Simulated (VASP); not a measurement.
These are rev-vdW-DF2, VASP's PBE PAW potentials (set 64) (plane waves; VASP) values and carry that method's errors.

Input for VASP

INCAR:
```
# general
SYSTEM    =  Mg2Si
PREC      =  Accurate
ENCUT     =  520
LREAL     =  .FALSE.   # projection in real space or not
LASPH     =  .TRUE.
ICHARG    =  11

# electronic loop
EDIFF     =  1E-7
NELM      =  100
ALGO      =  Normal   # blocked Davidson

# smearing
ISMEAR    =  0
SIGMA     =  0.05

# functional
GGA       =  MK
LUSE_VDW  =  .TRUE.
AGGAC     =  0.0
PARAM1    =  0.1234568
PARAM2    =  0.7114
ZAB_VDW   =  -1.8867

# output
LWAVE     =  .FALSE.
LCHARG    =  .FALSE.
LORBIT    =  11
```

### POSCAR
```
Mg2Si
1.0
  0.0000000000   3.1690675632   3.1690675632
  3.1690675632   0.0000000000   3.1690675632
  3.1690675632   3.1690675632   0.0000000000
Mg Si
2 1
direct
  0.2500000000   0.2500000000   0.2500000000
  0.7500000000   0.7500000000   0.7500000000
  0.0000000000   0.0000000000   0.0000000000
```

**KPOINTS**
```
k-points along high-symmetry lines
15
Line-mode
Reciprocal
  0.000000   0.000000   0.000000 ! GAMMA
  0.500000   0.000000   0.500000 ! X

  0.500000   0.000000   0.500000 ! X
  0.625000   0.250000   0.625000 ! U

  0.375000   0.375000   0.750000 ! K
  0.000000   0.000000   0.000000 ! GAMMA

  0.000000   0.000000   0.000000 ! GAMMA
  0.500000   0.500000   0.500000 ! L

  0.500000   0.500000   0.500000 ! L
  0.500000   0.250000   0.750000 ! W

  0.500000   0.250000   0.750000 ! W
  0.500000   0.000000   0.500000 ! X
```

POTCAR, in this order: Mg Si (PBE.64 set). Program: vasp_std. Read from the step before: CHGCAR.

The resulting files:

### OSZICAR
```
       N       E                     dE             d eps       ncg     rms          rms(c)
DAV:   1     0.929274198318E+01    0.92927E+01   -0.27895E+03  1440   0.717E+02
DAV:   2    -0.392872713480E+01   -0.13221E+02   -0.12714E+02  2040   0.629E+01
DAV:   3    -0.428202753086E+01   -0.35330E+00   -0.31526E+00  1792   0.103E+01
DAV:   4    -0.428521866491E+01   -0.31911E-02   -0.31911E-02  2360   0.943E-01
DAV:   5    -0.428522664370E+01   -0.79788E-05   -0.79792E-05  1944   0.351E-02
DAV:   6    -0.428522666615E+01   -0.22456E-07   -0.22214E-07  2312   0.216E-03
   1 F= -.42852267E+01 E0= -.42852116E+01  d E =-.300556E-04
```

### OUTCAR
```
 val. band max:        3.6039377635   @ k =   0.0000   0.0000   0.0000

 cond. band min:       3.8237842867   @ k =   0.5000   0.0000   0.5000



 k-point     1 :       0.0000    0.0000    0.0000
  band No.  band energies     occupation
      1      -5.5212      2.00000
      2       3.6039      1.99894
      3       3.6039      1.99894
      4       3.6039      1.99894
      5       5.5143      0.00000
      6       6.1943      0.00000
      7       6.1943      0.00000
      8       6.1943      0.00000

 k-point     2 :       0.0357    0.0000    0.0357
  band No.  band energies     occupation
      1      -5.5058      2.00000
      2       3.4833      2.00000
      3       3.5508      2.00000
      4       3.5508      2.00000
      5       5.6431      0.00000
      6       6.1427      0.00000
      7       6.2690      0.00000
      8       6.2690      0.00000

 k-point     3 :       0.0714    0.0000    0.0714
  band No.  band energies     occupation
      1      -5.4595      2.00000
      2       3.1898      2.00000
      3       3.4084      2.00000
      4       3.4084      2.00000
      5       5.9526      0.00000
      6       6.0004      0.00000
      7       6.4755      0.00000
      8       6.4755      0.00000

 k-point     4 :       0.1071    0.0000    0.1071
  band No.  band energies     occupation
      1      -5.3829      2.00000
      2       2.8185      2.00000
      3       3.2115      2.00000
      4       3.2115      2.00000
      5       5.7960      0.00000
      6       6.3040      0.00000
      7       6.7777      0.00000
      8       6.7777      0.00000

 k-point     5 :       0.1429    0.0000    0.1429
  band No.  band energies     occupation
      1      -5.2767      2.00000
      2       2.4180      2.00000
      3       2.9908      2.00000
      4       2.9908      2.00000
      5       5.5589      0.00000
      6       6.4866      0.00000
      7       7.1427      0.00000
      8       7.1427      0.00000
...
```

The density is held fixed in this step, so its total energy and stress have no physical meaning.

The compound is Mg2Si in the antifluorite structure. It was relaxed first.
